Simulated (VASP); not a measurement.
OSZICAR of a VASP run on Cr (bcc, started in AFM order):

**OSZICAR**
```
       N       E                     dE             d eps       ncg     rms          rms(c)
DAV:   1     0.193150778529E+03    0.19315E+03   -0.12581E+04  3624   0.152E+03
DAV:   2    -0.170091582694E+02   -0.21016E+03   -0.20850E+03  3880   0.449E+02
DAV:   3    -0.239061791719E+02   -0.68970E+01   -0.67395E+01  4544   0.911E+01
DAV:   4    -0.239975647473E+02   -0.91386E-01   -0.90630E-01  4456   0.108E+01
DAV:   5    -0.239994960790E+02   -0.19313E-02   -0.19312E-02  4784   0.124E+00    0.195E+01
DAV:   6    -0.204222558528E+02    0.35772E+01   -0.21924E+01  3968   0.557E+01    0.519E+00
DAV:   7    -0.204361309919E+02   -0.13875E-01   -0.32670E-01  4000   0.775E+00    0.300E+00
DAV:   8    -0.204323654454E+02    0.37655E-02   -0.24337E-02  4640   0.171E+00    0.119E+00
DAV:   9    -0.204239876610E+02    0.83778E-02   -0.38768E-02  4504   0.166E+00    0.344E-01
DAV:  10    -0.204250132182E+02   -0.10256E-02   -0.30367E-03  5112   0.553E-01    0.190E-01
DAV:  11    -0.204256025008E+02   -0.58928E-03   -0.60978E-03  4720   0.452E-01    0.132E-01
DAV:  12    -0.204259485119E+02   -0.34601E-03   -0.83666E-03  4520   0.584E-01    0.508E-02
DAV:  13    -0.204260021870E+02   -0.53675E-04   -0.31218E-04  4416   0.158E-01    0.332E-02
DAV:  14    -0.204260138253E+02   -0.11638E-04   -0.15318E-04  4504   0.681E-02    0.161E-02
DAV:  15    -0.204260178420E+02   -0.40167E-05   -0.12804E-04  4544   0.645E-02    0.259E-03
DAV:  16    -0.204260181899E+02   -0.34795E-06   -0.36746E-06  3488   0.169E-02
   1 F= -.20426018E+02 E0= -.20426286E+02  d E =-.204260E+02  mag=     0.0000
       N       E                     dE             d eps       ncg     rms          rms(c)
DAV:   1    -0.289552470995E+02   -0.85292E+01   -0.18946E+02  3616   0.195E+02    0.329E+01
DAV:   2    -0.205980769611E+02    0.83572E+01   -0.40794E+01  3680   0.840E+01    0.772E+00
DAV:   3    -0.204346167474E+02    0.16346E+00   -0.11193E+00  3936   0.109E+01    0.549E+00
DAV:   4    -0.203652354484E+02    0.69381E-01   -0.84607E-02  3840   0.410E+00    0.331E+00
DAV:   5    -0.203544449593E+02    0.10790E-01   -0.45381E-02  4432   0.187E+00    0.379E-01
DAV:   6    -0.203559975154E+02   -0.15526E-02   -0.12079E-02  4288   0.848E-01    0.287E-01
DAV:   7    -0.203569194131E+02   -0.92190E-03   -0.11043E-02  4976   0.995E-01    0.177E-01
DAV:   8    -0.203575609258E+02   -0.64151E-03   -0.90497E-03  4464   0.776E-01    0.128E-01
DAV:   9    -0.203577645925E+02   -0.20367E-03   -0.11079E-03  4560   0.290E-01    0.111E-01
DAV:  10    -0.203583205706E+02   -0.55598E-03   -0.51017E-02  4688   0.201E+00    0.604E-02
DAV:  11    -0.203583698858E+02   -0.49315E-04   -0.22175E-03  4416   0.506E-01    0.230E-02
DAV:  12    -0.203583829135E+02   -0.13028E-04   -0.29322E-04  4704   0.183E-01    0.132E-02
DAV:  13    -0.203583850502E+02   -0.21368E-05   -0.14094E-04  4448   0.102E-01    0.841E-03
DAV:  14    -0.203583847366E+02    0.31363E-06   -0.10607E-04  4560   0.876E-02    0.406E-03
DAV:  15    -0.203583854214E+02   -0.68485E-06   -0.69232E-06  3592   0.389E-02
   2 F= -.20358385E+02 E0= -.20357742E+02  d E =0.676328E-01  mag=    -0.0000
       N       E                     dE             d eps       ncg     rms          rms(c)
DAV:   1    -0.233602205895E+02   -0.30018E+01   -0.66000E+01  3728   0.128E+02    0.134E+01
DAV:   2    -0.205782863765E+02    0.27819E+01   -0.18550E+01  3776   0.466E+01    0.187E+00
DAV:   3    -0.205245913939E+02    0.53695E-01   -0.19734E-01  3648   0.527E+00    0.122E+00
DAV:   4    -0.205033056194E+02    0.21286E-01   -0.44968E-02  3776   0.258E+00    0.238E-01
DAV:   5    -0.205028260367E+02    0.47958E-03   -0.49029E-03  4000   0.821E-01    0.126E-01
DAV:   6    -0.205028183437E+02    0.76930E-05   -0.65319E-04  3984   0.217E-01    0.621E-02
DAV:   7    -0.205027699439E+02    0.48400E-04   -0.18831E-04  3936   0.131E-01    0.931E-03
DAV:   8    -0.205027701161E+02   -0.17219E-06   -0.81465E-06  4736   0.174E-02
   3 F= -.20502770E+02 E0= -.20502384E+02  d E =-.767519E-01  mag=    -0.0000
       N       E                     dE             d eps       ncg     rms          rms(c)
DAV:   1    -0.205165463671E+02   -0.13776E-01   -0.30054E-01  3696   0.822E+00    0.100E+00
DAV:   2    -0.205037907374E+02    0.12756E-01   -0.80178E-02  3776   0.320E+00    0.169E-01
DAV:   3    -0.205035646655E+02    0.22607E-03   -0.60268E-04  3824   0.265E-01    0.103E-01
DAV:   4    -0.205034533667E+02    0.11130E-03   -0.20950E-04  3792   0.176E-01    0.161E-02
DAV:   5    -0.205034500202E+02    0.33465E-05   -0.38778E-05  3776   0.757E-02    0.101E-02
DAV:   6    -0.205034479704E+02    0.20497E-05   -0.56784E-06  3776   0.256E-02    0.212E-03
DAV:   7    -0.205034481008E+02   -0.13035E-06   -0.62847E-07  1792   0.101E-02
   4 F= -.20503448E+02 E0= -.20503055E+02  d E =-.774299E-01  mag=    -0.0000
```

**Question.** Which electronic solver shows in the log?

**Answer.** It is blocked Davidson (ALGO = Normal, or the opening steps of other solvers). The INCAR had ALGO = Normal.

**Question.** How was spin treated?

**Answer.** Collinear spin (ISPIN = 2): the summary line carries one mag value, 0.00 μB in the cell. That total would be zero for an antiferromagnet too. Here the site moments, started at 1.5 and -1.5 μB, also ended at zero, so the final state is nonmagnetic.

**Question.** Can the final energy be trusted as converged?

**Answer.** The calculation finished and met its thresholds, but for a nonmagnetic state: the antiferromagnetic order set at the start was lost. It stopped with EDIFF = 1E-6, NELM = 100, NSW = 60 and EDIFFG = -0.01 after 4 ionic steps (PBEsol GGA, plane waves, VASP's PBE PAW potentials (set 64)). Energy and stress use the plane-wave basis of the starting cell.

The crystal is bcc Cr in a two-atom cell. This run relaxes it. Symmetry was kept, so distortions that lower it aren't found.
